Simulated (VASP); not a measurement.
Data:

```
CELL_PARAMETERS angstrom
      0.00000     2.10317     2.10317
      2.10317     0.00000     2.10317
      2.10317     2.10317     0.00000
ATOMIC_POSITIONS crystal
  Ti 0.00000 0.00000 0.00000
  N  0.50000 0.50000 0.50000
```

Method: PBEsol GGA with spin-orbit coupling, VASP's PBE PAW potentials (set 64) (plane waves; VASP). Run with 520 eV cut-off, 13×13×13 Γ-centred mesh, Gaussian smearing of 0.050 eV, potentials Ti_sv N.

**Question.** The job: TiN (rock salt), 2 atoms, PBEsol+SOC, static run, 520 eV, 13×13×13 Γ-centred mesh. Roughly how much core time does it take on a busy server core?

**Answer.** About 40 core-seconds (one run on a shared machine, a rough figure). It had 84 irreducible k-points, 24 bands, up to 1062 plane waves and 14 electronic steps.

The compound is TiN in the rock salt structure. It was relaxed first.
